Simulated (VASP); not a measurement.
Calculation: PBE GGA, VASP's PBE PAW potentials (set 64) (plane waves; VASP).

VASP input:

**KPOINTS**
```
Automatic mesh
0
Gamma
13 13 13
0 0 0
```

### POSCAR
```
NbN
1
    0.0000000000     2.2389000000     2.2389000000
    2.2389000000     0.0000000000     2.2389000000
    2.2389000000     2.2389000000     0.0000000000
Nb N
1 1
Direct
  0.0000000000   0.0000000000   0.0000000000
  0.5000000000   0.5000000000   0.5000000000
```

INCAR:
```
SYSTEM = NbN
ALGO = All
ISMEAR = 1   # Methfessel-Paxton
LASPH = .TRUE.
GGA = PE
ISIF = 2
EDIFF = 1E-6
PREC = Accurate
ENCUT = 520   # plane-wave cut-off (eV)
NELM = 100   # most electronic steps
SIGMA = 0.1   # width (eV)
LREAL = .FALSE.
LCHARG = .FALSE.
LMAXMIX = 4   # l cut-off of mixed one-centre charges
LWAVE = .FALSE.
```

POTCAR, in this order: Nb_sv N (PBE.64 set). Program: vasp_std.

What VASP printed:

File OSZICAR:
```
       N       E                     dE             d eps       ncg     rms           ort
DAV:   1     0.167804821153E+03    0.16780E+03   -0.10542E+04  1092   0.149E+03
DAV:   2    -0.134200781670E+02   -0.18122E+03   -0.17487E+03  1092   0.497E+02
DAV:   3    -0.233529658446E+02   -0.99329E+01   -0.95584E+01  1092   0.978E+01
DAV:   4    -0.239618520385E+02   -0.60889E+00   -0.60751E+00  1092   0.245E+01
DAV:   5    -0.239839913015E+02   -0.22139E-01   -0.22111E-01  1092   0.355E+00
SDA:   6    -0.122185622582E+02    0.11765E+02   -0.22111E-01  1092   0.391E+02   0.000E+00
CGA:   7    -0.195459287464E+02   -0.73274E+01   -0.72889E+01  1092   0.283E+01  -0.111E+01
CGA:   8    -0.202139138091E+02   -0.66799E+00   -0.66841E+00  1092   0.678E+00  -0.592E-02
CGA:   9    -0.204456794796E+02   -0.23177E+00   -0.23255E+00  1092   0.113E+00  -0.553E-02
CGA:  10    -0.204750531348E+02   -0.29374E-01   -0.29386E-01  1092   0.350E-01  -0.288E-03
CGA:  11    -0.204908683061E+02   -0.15815E-01   -0.15814E-01  1092   0.191E-01   0.845E-05
CGA:  12    -0.204985377441E+02   -0.76694E-02   -0.76877E-02  1092   0.118E-01  -0.115E-03
CGA:  13    -0.205051371009E+02   -0.65994E-02   -0.66287E-02  1092   0.639E-02  -0.938E-04
CGA:  14    -0.205074954948E+02   -0.23584E-02   -0.23604E-02  1092   0.225E-02  -0.221E-04
CGA:  15    -0.205083868487E+02   -0.89135E-03   -0.89218E-03  1092   0.752E-03  -0.843E-05
CGA:  16    -0.205087403597E+02   -0.35351E-03   -0.35228E-03  1092   0.450E-03   0.741E-05
CGA:  17    -0.205089584075E+02   -0.21805E-03   -0.21845E-03  1092   0.246E-03  -0.271E-05
CGA:  18    -0.205090731927E+02   -0.11479E-03   -0.11469E-03  1092   0.148E-03   0.755E-06
CGA:  19    -0.205091399898E+02   -0.66797E-04   -0.66683E-04  1092   0.703E-04   0.117E-05
CGA:  20    -0.205091743575E+02   -0.34368E-04   -0.34001E-04  1092   0.385E-04   0.316E-05
CGA:  21    -0.205091971911E+02   -0.22834E-04   -0.22829E-04  1092   0.279E-04   0.168E-07
CGA:  22    -0.205092119313E+02   -0.14740E-04   -0.14911E-04  1092   0.212E-04  -0.123E-05
CGA:  23    -0.205092229423E+02   -0.11011E-04   -0.10966E-04  1092   0.152E-04   0.343E-06
CGA:  24    -0.205092308761E+02   -0.79338E-05   -0.78965E-05  1092   0.918E-05   0.397E-06
CGA:  25    -0.205092362971E+02   -0.54210E-05   -0.55057E-05  1092   0.663E-05  -0.543E-06
CGA:  26    -0.205092398966E+02   -0.35994E-05   -0.37129E-05  1092   0.532E-05  -0.751E-06
CGA:  27    -0.205092424568E+02   -0.25602E-05   -0.25782E-05  1092   0.354E-05  -0.215E-06
CGA:  28    -0.205092441811E+02   -0.17243E-05   -0.17223E-05  1092   0.194E-05   0.712E-07
CGA:  29    -0.205092452502E+02   -0.10692E-05   -0.10764E-05  1092   0.134E-05  -0.886E-07
CGA:  30    -0.205092459801E+02   -0.72988E-06   -0.74846E-06  1092   0.107E-05  -0.176E-06
   1 F= -.20509246E+02 E0= -.20509494E+02  d E =0.745013E-03
```

File OUTCAR:
```
------------------------ aborting loop because EDIFF is reached ----------------------------------------
  FORCE on cell =-STRESS in cart. coord.  units (eV):
  Direction    XX          YY          ZZ          XY          YZ          ZX
  --------------------------------------------------------------------------------------
  Total       -1.5879732     -1.5879732     -1.5879732     -0.0000000      0.0000000      0.0000000
  in kB     -113.3495129   -113.3495129   -113.3495129     -0.0000000      0.0000000      0.0000000
  external PRESSURE =    -113.3495129 kB  Pullay stress =       0.0000000 kB
  volume of cell :       22.45
      direct lattice vectors                 reciprocal lattice vectors
     0.000000000  2.238900000  2.238900000    -0.223323954  0.223323954  0.223323954
     2.238900000  0.000000000  2.238900000     0.223323954 -0.223323954  0.223323954
     2.238900000  2.238900000  0.000000000     0.223323954  0.223323954 -0.223323954
  FREE ENERGIE OF THE ION-ELECTRON SYSTEM (eV)
  ---------------------------------------------------
  free  energy   TOTEN  =       -20.5092459801 eV

  energy  without entropy=      -20.5099909934  energy(sigma->0) =      -20.50949432
```
(Selected blocks of OUTCAR.)

The compound is NbN in the rock salt structure, the cubic δ form, which competes with hexagonal ones. The cell was not relaxed at this level. The run is one of a series of settings (ALGO = All against the base run), some of them coarse on purpose. VASP warned that the highest band is occupied, so more bands are needed.
